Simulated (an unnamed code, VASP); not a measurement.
# GeF2: VASP beside the unnamed code, part 3 of 3

One calculation is typed for both programs; each brings its own data sets. How far apart do they land? The cell is taken from a series of runs on this material, whose earlier steps may have relaxed, scaled, displaced or heated it; both programs get it as it stands.

VASP 6.6.1 and the unnamed code.

So far: The structure; the unnamed code: zone-centre phonons, PBE, pair 1; VASP: zone-centre phonons, PBE, pair 1; Side by side.

## 5. The unnamed code: zone-centre phonons, PBE, pair 2

Level of this step: the unnamed code beside VASP: Kohn-Sham DFT, plane waves, PBE (unnamed code).

Second derivatives magnify differences that forces hide, and they need a tight electronic threshold.

The cell is taken from a series of runs on this material, whose earlier steps may have relaxed, scaled, displaced or heated it; both programs get it as it stands.

Input file input.yaml:

```yaml
crystal:
  lattice:
    - [3.5931813012, 0.0, 0.0]
    - [-1.7965906506, 3.2673756017, 0.0]
    - [0.0, 0.0, 27.6]
  atoms:
    - { symbol: Ge, position: [0.0, 0.0, 0.3623188406] }
    - { symbol: F, position: [0.3342238585, 0.668447717, 0.3955161873] }
    - { symbol: F, position: [0.6657761415, 0.331552283, 0.3291214939] }
  periodic: [true, true, false]
kpoints:
  mp_grid: { grid: [9, 9, 1] }
hamiltonian:
  xc: pbe
  pseudopotentials: { kind: paw, paw: { folder: soft_1 } }
scf:
  occupations: { method: fixed }
output:
  eigenvalues: true
phonons:
  method: dfpt
```

Launch:

```
$ dft run input.yaml --threads 4 --pin off --max-ram 16384MiB --backend cpu --events-out ev --progress --plain --runs-dir out
```

Numbers of over 12 decimals in the logs are rounded to 6 here.

The program printed:

```text
[...]
Crystal: 3 atoms, lattice volume = 324.032 Å³
Basis set: ecut = 420 eV, 6317 PW (Γ), exchange–correlation on 50×50×384 points (8 copies of the dense FFT grid, shifted against one another)
Bands: 18, of which v1, the nominal top of the filled ones, is band 14 counted from 1 (13 counted from 0)
Symmetry: 4 space group operations
[...]
k-point 24: bands = [... 10 lower, -9.9400, -9.4445, -9.2427, -7.2328, -2.7029, -1.7157, -0.0962, 1.8155]
  ° read free of the cell's end (the report's vacuum.weakly_bound_levels)
[...]
ASR residual: 7.954e-5 → 0.000e0 eV/Å²; symmetrization residual: 5.485e-6 eV/Å²
[...]
ASR residual per site (eV/Å²): 6.05e-5 6.34e-5 7.95e-5
  Γ frequencies (cm⁻¹): -183.39 -180.09 0.00 0.00 0.00 203.23 222.28 244.14 261.71
[...]
[key lines of the parts left out:]
SCF converged after 10 iterations
Free energy (F): -5911.695231 eV
Fermi energy:    -6.876266 eV
```

The job ended after 39 s (4 threads of Arm Neoverse V1, shared host; peak memory 0.95 GiB).

## 6. VASP: zone-centre phonons, PBE, pair 2

The same cell, functional and mesh now go to VASP, with its own data sets.

Input file INCAR:

```
SYSTEM = GeF2
PREC = Accurate
ENCUT = 600
EDIFF = 1E-08
NELM = 120
ISMEAR = 0
SIGMA = 0.01
LREAL = .FALSE.
ALGO = Normal
GGA = PE
NBANDS = 20
LORBIT = 11
LWAVE = .FALSE.
LCHARG = .FALSE.
ISIF = 2
IBRION = 8
LASPH = .TRUE.
GGA_COMPAT = .FALSE.
EFERMI = MIDGAP
NELMDL = -8
KPAR = 2
```

Input file POSCAR:

```
GeF2
1.0
    3.5931813012      0.0000000000      0.0000000000
   -1.7965906506      3.2673756017      0.0000000000
    0.0000000000      0.0000000000     27.6000000000
Ge F
1 2
Direct
    0.0000000000      0.0000000000      0.3623188406
    0.3342238585      0.6684477170      0.3955161873
    0.6657761415      0.3315522830      0.3291214939
```

Input file KPOINTS:

```
Automatic mesh
0
Gamma
9 9 1
0 0 0
```

PAW data sets: Ge_d and F (PBE family, release 64).

Launch:

```
$ mpirun -np 2 vasp_std
```

The program printed:

```text
[... set-up lines as in an earlier step ...]
 entering main loop
       N       E                     dE             d eps       ncg     rms          rms(c)
DAV:   1     0.287185453537E+03    0.28719E+03   -0.12824E+04  1092   0.142E+03
DAV:   2     0.349615008573E+02   -0.25222E+03   -0.24388E+03  1408   0.302E+02
DAV:   3    -0.140788190080E+02   -0.49040E+02   -0.48364E+02  1284   0.156E+02
DAV:   4    -0.155701815192E+02   -0.14914E+01   -0.14882E+01  1392   0.357E+01
[...]
DAV:  25    -0.137000486279E+02   -0.83165E-07   -0.62327E-10  1052   0.375E-04    0.910E-06
DAV:  26    -0.137000486393E+02   -0.11421E-07    0.88720E-11   920   0.104E-04    0.824E-06
DAV:  27    -0.137000486485E+02   -0.91909E-08    0.13165E-10   812   0.114E-04
   1 F= -.13700049E+02 E0= -.13700049E+02  d E =0.000000E+00
 Linear response reoptimize wavefunctions to high precision
DAV:   1    -0.137000486536E+02   -0.51082E-08    0.16720E-10   948   0.454E-05
DAV:   2    -0.137000486535E+02    0.34561E-10    0.17829E-10   788   0.210E-05
 Linear response DOF=           6
 Linear response progress:
[...]
RMM:  12    -0.533181532077E+00    0.47049E-07    0.18042E-08  2082   0.195E-04    0.111E-05
RMM:  13    -0.533181435096E+00    0.96980E-07    0.15338E-08  1933   0.117E-04    0.621E-06
RMM:  14    -0.533181444355E+00   -0.92582E-08    0.10510E-08  2078   0.686E-05    0.279E-06
 first order change of Fermi-energy   0.18618E+00
 force on displaced ion       2 direction 2 :  -0.000  -0.813   0.243
 Linear response progress:
  Degree of freedom:   6/  6
       N       E                     dE             d eps       ncg     rms          rms(c)
RMM:   1    -0.565273484125E+00   -0.56527E+00    0.57788E-01  2098   0.426E+00
RMM:   2    -0.558984621985E+00    0.62889E-02   -0.11285E-02  1885   0.732E-01    0.783E-02
RMM:   3    -0.559970283355E+00   -0.98566E-03   -0.51889E-04  1844   0.146E-01    0.476E-02
RMM:   4    -0.560676739480E+00   -0.70646E-03   -0.16910E-04  1906   0.832E-02    0.187E-02
[...]
RMM:  15    -0.560901205600E+00    0.95641E-06   -0.51189E-08  2075   0.242E-04    0.220E-05
RMM:  16    -0.560901387621E+00   -0.18202E-06   -0.57827E-08  2111   0.852E-05    0.113E-05
RMM:  17    -0.560901384323E+00    0.32983E-08    0.82941E-08  2081   0.110E-04    0.518E-06
 first order change of Fermi-energy  -0.19042E+01
 force on displaced ion       2 direction 3 :   0.000   0.252  -3.547
 Linear response finished
```

From OUTCAR (step 6):

```text
  Total       -0.5521330     -1.2676156     -0.0923917      0.0000000     -0.0081454      0.0000000
  in kB       -2.7300277     -6.2677385     -0.4568316      0.0000000     -0.0402749      0.0000000
  external PRESSURE =      -3.1515326 kB  Pullay stress =       0.0000000 kB

 POSITION                                       TOTAL-FORCE (eV/Angst)
 -----------------------------------------------------------------------------------
      0.00000      0.00000     10.00000         0.000000      0.000000      0.000000
      0.00000      2.18407     10.91625         0.000000     -0.004910      0.006353
      1.79659      1.08331      9.08375        -0.000000      0.004910     -0.006353
 -----------------------------------------------------------------------------------
    total drift:                                0.000001     -0.000004      0.000034

[... 1 part as in an earlier step ...]

[... 1 further part left out ...]
```

## 7. Side by side

The two programs side by side:

| quantity | unnamed code | VASP | difference |
| --- | --- | --- | --- |
| optical mode 1 (imaginary, printed as negative) (cm⁻¹) | -183.4 | -178.7 | -4.6 |
| optical mode 2 (imaginary, printed as negative) (cm⁻¹) | -180.1 | -175.0 | -5.1 |
| optical mode 3 (cm⁻¹) | 203.2 | 206.2 | -1.46 % |
| optical mode 4 (cm⁻¹) | 222.3 | 222.3 | -0.01 % |
| optical mode 5 (cm⁻¹) | 244.1 | 243.0 | +0.48 % |
| optical mode 6 (cm⁻¹) | 261.7 | 257.1 | +1.80 % |

Modes are paired by rising frequency, not by their patterns, so a pair may set unlike modes beside each other; they are those without the splitting of longitudinal modes. Where the cell holds vacuum, a pressure given here is an average over it and none of the material.

## 8. VASP: zone-centre phonons, PBE, pair 3

Second derivatives magnify differences that forces hide, and they need a tight electronic threshold.

INCAR is that of step 6.

Input file POSCAR:

```
GeF2
1.0
    3.7009767402      0.0000000000      0.0000000000
   -1.8504883701      3.2051398759      0.0000000000
    0.0000000000      0.0000000000     27.6000000000
Ge F
1 2
Direct
    0.0000000000      0.0000000000      0.3623188406
    0.3333333333      0.6666666667      0.3950011220
    0.6666666667      0.3333333333      0.3296365592
```

KPOINTS is that of step 6.

Launch:

```
$ mpirun -np 2 vasp_std
```

The program printed:

```text
[... set-up lines as in an earlier step ...]
 entering main loop
       N       E                     dE             d eps       ncg     rms          rms(c)
DAV:   1     0.281537145648E+03    0.28154E+03   -0.12724E+04   520   0.141E+03
DAV:   2     0.349666124635E+02   -0.24657E+03   -0.23636E+03   676   0.314E+02
DAV:   3    -0.141381117891E+02   -0.49105E+02   -0.48947E+02   648   0.156E+02
DAV:   4    -0.155931052293E+02   -0.14550E+01   -0.14497E+01   628   0.343E+01
[...]
DAV:  24    -0.136991889513E+02   -0.48426E-06   -0.55453E-09   504   0.651E-04    0.322E-05
DAV:  25    -0.136991890324E+02   -0.81093E-07   -0.58619E-10   484   0.396E-04    0.897E-06
DAV:  26    -0.136991890394E+02   -0.70499E-08    0.11149E-10   444   0.926E-05
   1 F= -.13699189E+02 E0= -.13699189E+02  d E =0.000000E+00
 Linear response reoptimize wavefunctions to high precision
DAV:   1    -0.136991890510E+02   -0.11592E-07    0.12460E-10   444   0.947E-05
DAV:   2    -0.136991890510E+02    0.20009E-10    0.17226E-10   372   0.258E-05
 Linear response DOF=           4
 Linear response progress:
[...]
RMM:  14    -0.532865919806E+00    0.25482E-07    0.15509E-08  2988   0.372E-05    0.127E-06
RMM:  15    -0.532865933631E+00   -0.13825E-07    0.64397E-09  2733   0.194E-05    0.991E-07
RMM:  16    -0.532865932501E+00    0.11303E-08    0.91740E-09  2672   0.124E-05    0.544E-07
 first order change of Fermi-energy   0.20548E-04
 force on displaced ion       2 direction 1 :  -0.869   0.001   0.001
 Linear response progress:
  Degree of freedom:   4/  4
       N       E                     dE             d eps       ncg     rms          rms(c)
RMM:   1    -0.564283254846E+00   -0.56428E+00    0.58230E-01   988   0.423E+00
RMM:   2    -0.558590820546E+00    0.56924E-02   -0.10926E-02   899   0.699E-01    0.775E-02
RMM:   3    -0.559579951153E+00   -0.98913E-03   -0.51319E-04   882   0.145E-01    0.470E-02
RMM:   4    -0.560294035341E+00   -0.71408E-03   -0.16660E-04   909   0.825E-02    0.184E-02
[...]
RMM:  18    -0.560513505843E+00    0.33785E-07    0.13665E-07   944   0.459E-05    0.308E-06
RMM:  19    -0.560513495217E+00    0.10627E-07    0.18419E-08   992   0.461E-05    0.153E-06
RMM:  20    -0.560513493969E+00    0.12472E-08    0.26914E-08   932   0.223E-05    0.916E-07
 first order change of Fermi-energy  -0.18647E+01
 force on displaced ion       2 direction 3 :   0.000   0.000  -3.378
 Linear response finished
```

OUTCAR, selected parts (step 8):

```text
  Total       -1.1243464     -1.1243464     -0.0935685     -0.0000000      0.0000000      0.0000000
  in kB       -5.5022244     -5.5022244     -0.4578971     -0.0000000      0.0000000      0.0000000
  external PRESSURE =      -3.8207820 kB  Pullay stress =       0.0000000 kB

 POSITION                                       TOTAL-FORCE (eV/Angst)
 -----------------------------------------------------------------------------------
      0.00000      0.00000     10.00000         0.000000      0.000000      0.000000
     -0.00000      2.13676     10.90203        -0.000000     -0.000000      0.005579
      1.85049      1.06838      9.09797         0.000000     -0.000000     -0.005579
 -----------------------------------------------------------------------------------
    total drift:                                0.000000      0.000000      0.000149

[... 2 further parts left out ...]
```

## 9. The unnamed code: zone-centre phonons, PBE, pair 3

The same cell, functional and mesh now go to the unnamed code, which takes its cutoff from its data sets.

The cell is taken from a series of runs on this material, whose earlier steps may have relaxed, scaled, displaced or heated it; both programs get it as it stands.

input.yaml, the sections that differ from step 5:

```yaml
crystal:
  lattice:
    - [3.7009767402, 0.0, 0.0]
    - [-1.8504883701, 3.2051398759, 0.0]
    - [0.0, 0.0, 27.6]
  atoms:
    - { symbol: Ge, position: [0.0, 0.0, 0.3623188406] }
    - { symbol: F, position: [0.3333333333, 0.6666666667, 0.395001122] }
    - { symbol: F, position: [0.6666666667, 0.3333333333, 0.3296365592] }
  periodic: [true, true, false]
# kpoints, hamiltonian, scf, output, phonons: as in step 5
```

Launch:

```
$ dft run input.yaml --threads 4 --pin off --max-ram 16384MiB --backend cpu --events-out ev --progress --plain --runs-dir out
```

The program printed:

```text
[...]
Crystal: 3 atoms, lattice volume = 327.395 Å³
Basis set: ecut = 420 eV, 6441 PW (Γ), exchange–correlation on 50×50×384 points (8 copies of the dense FFT grid, shifted against one another)
Bands: 18, of which v1, the nominal top of the filled ones, is band 14 counted from 1 (13 counted from 0)
Symmetry: 12 space group operations
[...]
k-point 24: bands = [... 10 lower, -9.9118, -9.3790, -9.1441, -7.2204, -2.6691, -1.7063, -0.1394, 1.6936]
  ° read free of the cell's end (the report's vacuum.weakly_bound_levels)
[...]
ASR residual: 4.425e-5 → 0.000e0 eV/Å²; symmetrization residual: 1.145e-5 eV/Å²
[...]
ASR residual per site (eV/Å²): 1.11e-5 4.31e-5 4.42e-5
  Γ frequencies (cm⁻¹): -186.29 -186.29 0.00 0.00 0.00 213.60 213.60 239.62 257.23
[...]
[key lines of the parts left out:]
SCF converged after 10 iterations
Free energy (F): -5911.693759 eV
Fermi energy:    -6.878139 eV
```

Run time: 29 s. Hardware: 4 threads of Arm Neoverse V1, shared host; peak memory 0.96 GiB.

## 10. Comparison

The two programs side by side:

| quantity | unnamed code | VASP | difference |
| --- | --- | --- | --- |
| optical mode 1 to 2 (imaginary, printed as negative) (cm⁻¹) | -186.3 | -181.2 | -5.1 |
| optical mode 3 to 4 (cm⁻¹) | 213.6 | 215.5 | -0.88 % |
| optical mode 5 (cm⁻¹) | 239.6 | 235.3 | +1.85 % |
| optical mode 6 (cm⁻¹) | 257.2 | 251.4 | +2.33 % |

Modes are paired by rising frequency, not by their patterns, so a pair may set unlike modes beside each other; they are those without the splitting of longitudinal modes. Where the cell holds vacuum, a pressure given here is an average over it and none of the material.

## 11. What came out

| Item | Value |
| --- | --- |
| r.m.s. difference of the optical zone-centre modes, each program's sorted by frequency (zone-centre phonons, PBE, pair 1) | 3.9 cm⁻¹ |
| difference in optical mode 6 (zone-centre phonons, PBE, pair 1) | +1.8 % |
| r.m.s. difference of the optical zone-centre modes, each program's sorted by frequency (zone-centre phonons, PBE, pair 2) | 3.6 cm⁻¹ |
| difference in optical mode 6 (zone-centre phonons, PBE, pair 2) | +1.8 % |
| r.m.s. difference of the optical zone-centre modes, each program's sorted by frequency (zone-centre phonons, PBE, pair 3) | 4.3 cm⁻¹ |
| difference in optical mode 6 (zone-centre phonons, PBE, pair 3) | +2.3 % |

**Reading.** The r.m.s. difference of the optical zone-centre modes, each program's sorted by frequency is 3.9 cm⁻¹ (zone-centre phonons, PBE, pair 1). Among the rows given in per cent, the largest difference of the zone-centre phonons, PBE, pair 1 pair is in optical mode 6, +1.8 %. Among the rows given in per cent, the largest difference of the zone-centre phonons, PBE, pair 2 pair is in optical mode 6, +1.8 %. Among the rows given in per cent, the largest difference of the zone-centre phonons, PBE, pair 3 pair is in optical mode 6, +2.3 %. 1 further pair of this series is not shown here. How closely two codes agree says nothing of how well the functional describes the real material.

[Lines on the potential files, build, host, timing and source positions are cut from VASP's logs without a mark.]

[Logs are printed without paths, hosts, clocks, repeated set-up lines and the standing remarks that a program may print on its own settings, such as how far it seeks lower states.]

[Hosts, paths, dates, database ids (printed as entryN), source tags and the programs' standing remarks are cut or masked in the printed files.]

[VASP runs that did not converge can be left out without a line of their own.]
